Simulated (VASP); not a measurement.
# Co3As (Fm-3m) in VASP: single point with PBE

Aim: the single point of Co3As with PBE.

All numbers are computed with VASP 6.6.1; they aren't measurements. Logs are shortened: lines on timing, memory, paths and dates and some standing lists are left out, and cuts for length are marked.

### 1 The crystal as given

Symmetry: Fm-3m, No. 225, cubic system. Conventional cell: a = 6.150 Å, b = 6.150 Å, c = 6.150 Å, α = 90.00°, β = 90.00°, γ = 90.00°. Co (site symmetry m-3m) has 8 Co at 2.66 Å as nearest neighbours. Co (site symmetry -43m) has 4 Co at 2.66 Å and 4 As at 2.66 Å as nearest neighbours. As (site symmetry m-3m) is surrounded by 8 Co at 2.66 Å.

The cell was built by a generator and needn't be a form met in nature.

### 2 Single point, PBE, collinear spin, typed start

INCAR reads:

```
SYSTEM = Co3As
PREC = Accurate
ENCUT = 520
EDIFF = 1E-6
ISMEAR = 0
SIGMA = 0.1
LREAL = .FALSE.
LASPH = .TRUE.
NELM = 150
ALGO = Normal
ISIF = 2
LWAVE = .FALSE.
LCHARG = .FALSE.
ISPIN = 2
MAGMOM = 3 3 3 0
LORBIT = 11
LMAXMIX = 4
GGA = PE
NBANDS = 28
```

KPOINTS reads:

```
Automatic mesh
0
G
  6 6 6
  0 0 0
```

POSCAR reads:

```
Co3As
1.0
    0.0000000000      3.0747705887      3.0747705887
    3.0747705887      0.0000000000      3.0747705887
    3.0747705887      3.0747705887      0.0000000000
Co As
3 1
Direct
    0.5000000000      0.5000000000      0.5000000000
    0.2500000000      0.2500000000      0.2500000000
    0.7500000000      0.7500000000      0.7500000000
    0.0000000000      0.0000000000      0.0000000000
```

Potentials or basis: VASP PAW PBE potentials, release 64 (Co, As).

Launch:

```sh
cat potpaw_PBE.64/Co/POTCAR potpaw_PBE.64/As/POTCAR > POTCAR
mpirun -np 1 vasp_std > vasp.out
```

OUTCAR:

```text
SYSTEM = Co3As
   PREC = Accurate
   ENCUT = 520
   EDIFF = 1E-6
   ISMEAR = 0
   LREAL = .FALSE.
   LASPH = .TRUE.
   NELM = 150
   ISIF = 2
   ISPIN = 2
   LORBIT = 11
   GGA = PE

 ion  position               nearest neighbor table
   1  0.500  0.500  0.500-   2 2.66   2 2.66   2 2.66   2 2.66   3 2.66   3 2.66   3 2.66   3 2.66

   2  0.250  0.250  0.250-   4 2.66   4 2.66   4 2.66   1 2.66   4 2.66   1 2.66   1 2.66   1 2.66
                             3 3.07   3 3.07   3 3.07   3 3.07   3 3.07   3 3.07
   3  0.750  0.750  0.750-   1 2.66   1 2.66   1 2.66   1 2.66   4 2.66   4 2.66   4 2.66   4 2.66
                             2 3.07   2 3.07   2 3.07   2 3.07   2 3.07   2 3.07
   4  0.000  0.000  0.000-   3 2.66   3 2.66   3 2.66   2 2.66   3 2.66   2 2.66   2 2.66   2 2.66

  LATTYP: Found a face centered cubic cell.
 ALAT       =     6.1495411774

  Lattice vectors:

 A1 = (   0.0000000000,   3.0747705887,   3.0747705887)
 A2 = (   3.0747705887,   0.0000000000,   3.0747705887)
 A3 = (   3.0747705887,   3.0747705887,   0.0000000000)

Analysis of symmetry for initial positions (statically):
=====================================================================
 Subroutine PRICEL returns:
 Original cell was already a primitive cell.

 Routine SETGRP: Setting up the symmetry group for a
 face centered cubic supercell.

 Subroutine GETGRP returns: Found 48 space group operations
 (whereof 48 operations were pure point group operations)
 out of a pool of 48 trial point group operations.

The static configuration has the point symmetry O_h .

Analysis of symmetry for dynamics (positions and initial velocities):
=====================================================================
 Subroutine PRICEL returns:
 Original cell was already a primitive cell.

 Routine SETGRP: Setting up the symmetry group for a
 face centered cubic supercell.

 Subroutine GETGRP returns: Found 48 space group operations
 (whereof 48 operations were pure point group operations)
 out of a pool of 48 trial point group operations.

The dynamic configuration has the point symmetry O_h .

Analysis of structural, dynamic, and magnetic symmetry:
=====================================================================
 Subroutine PRICEL returns:
 Original cell was already a primitive cell.

 Routine SETGRP: Setting up the symmetry group for a
 face centered cubic supercell.

 Subroutine GETGRP returns: Found 48 space group operations
 (whereof 48 operations were pure point group operations)
 out of a pool of 48 trial point group operations.

The overall configuration has the point symmetry O_h .

 Subroutine INISYM returns: Found 48 space group operations
 (whereof 48 operations are pure point group operations),
 and found     1 'primitive' translations

----------------------------------------------------------------------------------------

                                     Primitive cell

  volume of cell :      58.1391

  direct lattice vectors                    reciprocal lattice vectors
     0.000000000  3.074770589  3.074770589    -0.162613758  0.162613758  0.162613758
     3.074770589  0.000000000  3.074770589     0.162613758 -0.162613758  0.162613758
     3.074770589  3.074770589  0.000000000     0.162613758  0.162613758 -0.162613758

  length of vectors
     4.348382268  4.348382268  4.348382268     0.281655291  0.281655291  0.281655291

  position of ions in fractional coordinates (direct lattice)
     0.500000000  0.500000000  0.500000000
     0.250000000  0.250000000  0.250000000
     0.750000000  0.750000000  0.750000000
     0.000000000  0.000000000  0.000000000

  ion indices of the primitive-cell ions
   primitive index   ion index
                 1           1
                 2           2
                 3           3
                 4           4

----------------------------------------------------------------------------------------

 KPOINTS: Automatic mesh

Automatic generation of k-mesh.
 Grid dimensions read from file:
 generate k-points for:    6    6    6

 Generating k-lattice:

  Cartesian coordinates                     Fractional coordinates (reciprocal lattice)
    -0.027102293  0.027102293  0.027102293     0.166666667  0.000000000  0.000000000
     0.027102293 -0.027102293  0.027102293     0.000000000  0.166666667  0.000000000
     0.027102293  0.027102293 -0.027102293     0.000000000  0.000000000  0.166666667

  Length of vectors
     0.046942548  0.046942548  0.046942548

  Shift w.r.t. Gamma in fractional coordinates (k-lattice)
     0.000000000  0.000000000  0.000000000

 Subroutine IBZKPT returns following result:
 ===========================================

 Found     16 irreducible k-points:

 Following reciprocal coordinates:
            Coordinates               Weight
  0.000000  0.000000  0.000000      1.000000
  0.166667  0.000000  0.000000      8.000000
  0.333333  0.000000  0.000000      8.000000
  0.500000  0.000000  0.000000      4.000000
  0.166667  0.166667  0.000000      6.000000
  0.333333  0.166667  0.000000     24.000000
[... 8 lines left out ...]
 -0.333333  0.333333  0.166667     24.000000
 -0.333333  0.500000  0.166667     12.000000
   k-points           NKPTS =     16   k-points in BZ     NKDIM =     16   number of bands    NBANDS=     28
   number of dos      NEDOS =    301   number of ions     NIONS =      4
   total plane-waves  NPLWV =  32768
   dimension x,y,z NGX =    32 NGY =   32 NGZ =   32
   dimension x,y,z NGXF=    64 NGYF=   64 NGZF=   64
   ions per type =               3   1
   NGX,Y,Z   is equivalent  to a cutoff of  12.23, 12.23, 12.23 a.u.
   NGXF,Y,Z  is equivalent  to a cutoff of  24.47, 24.47, 24.47 a.u.
 SYSTEM =  Co3As
   PREC   = accura    normal or accurate (medium, high low for compatibility)
   ISTART =      0    job   : 0-new  1-cont  2-samecut
   ICHARG =      2    charge: 1-file 2-atom 10-const
   ISPIN  =      2    spin polarized calculation?
   LNONCOLLINEAR =      F non collinear calculations
   LSORBIT =      F    spin-orbit coupling
   LASPH  =      T    aspherical Exc in radial PAW
   ENCUT  =  520.0 eV  38.22 Ry    6.18 a.u.   8.09  8.09  8.09*2*pi/ulx,y,z
   NELM   =    150;   NELMIN=  2; NELMDL= -5     # of ELM steps
   EDIFF  = 0.1E-05   stopping-criterion for ELM
   LREAL  =      F    real-space projection
   EDIFFG = 0.1E-04   stopping-criterion for IOM
   NSW    =      0    number of steps for IOM
   IBRION =     -1    ionic relax: 0-MD 1-quasi-New 2-CG
   NFREE  =      0    steps in history (QN), initial steepest desc. (CG)
   ISIF   =      2    stress and relaxation
   ISYM   =      2    0-nonsym 1-usesym 2-fastsym
   POTIM  = 0.5000    time-step for ionic-motion
   TEBEG  =    0.0;   TEEND  =   0.0 temperature during run
   PSTRESS=    0.0 pullay stress
   NELECT =      32.0000    total number of electrons
   NUPDOWN=      -1.0000    fix difference up-down
   EMIN   =  10.00;   EMAX   =-10.00  energy-range for DOS
   EFERMI =   0.00;   METHOD = LEGACY
   ISMEAR =     0;   SIGMA  =   0.10  broadening in eV -4-tet -1-fermi 0-gaus
   EFERMI_NEDOS =   21; number of points for ismear=-14 and -15
   IALGO  =     38    algorithm
   IMIX   =      4    mixing-type and parameters
     AMIX     =   0.40;   BMIX     =  1.00
     AMIX_MAG =   1.60;   BMIX_MAG =  1.00
  volume/ion in A,a.u.               =      14.53        98.09
  Fermi-wavevector in a.u.,A,eV,Ry     =   1.341638  2.535329 24.490395  1.799993
  Thomas-Fermi vector in A             =   2.469856
   LORBIT       =     11    0 simple, 1 ext, 2 COOP (PROOUT), +10 PAW based schemes
   GGA     = PE    functional components
   LHFCALC =     F    Hartree Fock is set to
   AEXX    =    0.0000 exact exchange contribution
   IVDW    =     0    specifies the selected vdW correction
   LEPSILON=     F    determine dielectric tensor
   LRPA    =     F    only Hartree local field effects (RPA)
 spin polarized calculation
 Gauss-broadening in eV      SIGMA  =   0.10
  energy-cutoff  :      520.00
  volume of cell :       58.14
 maximum number of plane-waves:      1588
   NGX = 17   NGY = 17   NGZ = 17

 number of electron      31.9999972 magnetization       4.6313914

 Free energy of the ion-electron system (eV)
  ---------------------------------------------------
  ext. energy  EPLUGINS =         0.00000000
  ---------------------------------------------------
  free energy    TOTEN  =       -24.69199510 eV

  energy without entropy =      -24.67929695  energy(sigma->0) =      -24.68564603

 E-fermi :   7.7349     XC(G=0): -11.8312

 val. band max:        7.7247410112   @ k =   0.5000   0.0000   0.0000
 cond. band min:       7.7741900695   @ k =  -0.3333   0.1667   0.0000
 fundamental gap:      0.0494490583
 Fermi energy:         7.7348880434

 spin component 1

 k-point     1 :       0.0000    0.0000    0.0000
  band No.  band energies     occupation
      1      -4.7655      1.00000
      2       3.5846      1.00000
      3       3.5846      1.00000
      4       3.5846      1.00000
      5       4.1231      1.00000
      6       4.1231      1.00000
[... 20 lines left out ...]
     27      14.4036      0.00000
[... 442 lines left out ...]
      5       4.3285      1.00000
      6       4.6607      1.00000
[... 20 lines left out ...]
     27      19.0291      0.00000
     28      20.9437      0.00000
 Fermi energy:         7.7348880434

 spin component 2

 k-point     1 :       0.0000    0.0000    0.0000
  band No.  band energies     occupation
      1      -4.7889      1.00000
      2       4.0557      1.00000
      3       4.0557      1.00000
      4       4.0557      1.00000
      5       5.5026      1.00000
      6       5.5027      1.00000
[... 20 lines left out ...]
     27      14.6708      0.00000
[... 443 lines left out ...]
      6       5.9733      1.00000
[... 20 lines left out ...]
     27      19.0901      0.00000
     28      21.0962      0.00000

------------------------ aborting loop because EDIFF is reached ----------------------------------------

  FORCE on cell =-STRESS in cart. coord.  units (eV):
  Direction    XX          YY          ZZ          XY          YZ          ZX
  --------------------------------------------------------------------------------------
  -------------------------------------------------------------------------------------
  Total       -8.0592561     -8.0592561     -8.0592561      0.0000000      0.0000000     -0.0000000
  in kB     -222.0942869   -222.0942869   -222.0942869      0.0000000      0.0000000     -0.0000000
  external PRESSURE =    -222.0942869 kB  Pullay stress =       0.0000000 kB

 VOLUME and BASIS-vectors are now :
 -----------------------------------------------------------------------------
  energy-cutoff  :      520.00
  volume of cell :       58.14
      direct lattice vectors                 reciprocal lattice vectors
     0.000000000  3.074770589  3.074770589    -0.162613758  0.162613758  0.162613758
     3.074770589  0.000000000  3.074770589     0.162613758 -0.162613758  0.162613758
     3.074770589  3.074770589  0.000000000     0.162613758  0.162613758 -0.162613758

 POSITION                                       TOTAL-FORCE (eV/Angst)
 -----------------------------------------------------------------------------------
      3.07477      3.07477      3.07477        -0.000000      0.000000      0.000000
      1.53739      1.53739      1.53739        -0.000000      0.000000      0.000000
      4.61216      4.61216      4.61216         0.000000     -0.000000     -0.000000
      0.00000      0.00000      0.00000        -0.000000      0.000000      0.000000
 -----------------------------------------------------------------------------------
    total drift:                               -0.000000     -0.000000      0.000000

  FREE ENERGIE OF THE ION-ELECTRON SYSTEM (eV)
  ---------------------------------------------------
  free  energy   TOTEN  =       -24.6919950994 eV

  energy  without entropy=      -24.6792969526  energy(sigma->0) =      -24.68564603

 total charge

# of ion       s       p       d       tot
------------------------------------------
    1        0.365   0.307   7.236   7.907
    2        0.353   0.321   7.278   7.952
    3        0.353   0.321   7.278   7.952
    4        1.247   1.302   0.075   2.625
--------------------------------------------------
tot          2.317   2.252  21.866  26.435

 magnetization (x)

# of ion       s       p       d       tot
------------------------------------------
    1       -0.010  -0.016   1.750   1.724
    2        0.002  -0.015   1.545   1.532
    3        0.002  -0.015   1.545   1.532
    4        0.010  -0.001  -0.012  -0.003
--------------------------------------------------
tot          0.005  -0.048   4.829   4.785
```

It took 50 s on 1 thread of Intel Xeon Platinum 8259CL at 2.50GHz (Skylake/Cascade Lake), shared host; peak memory 0.22 GiB.

What came out:

* Free energy: -24.6920 eV
* Pressure: -22.2 GPa
* Band gap on the k mesh: none (metal or under the smearing width)
* Net moment: 4.63 μB per cell
* Site moments: Co +1.72, +1.53; As -0.00 μB
* Valence electrons inside the program's atomic spheres: Co 7.91, 7.95; As 2.62

Caveat: so large a pressure means that the cell lies far from this level's equilibrium, or that cutoff or potentials fall short.
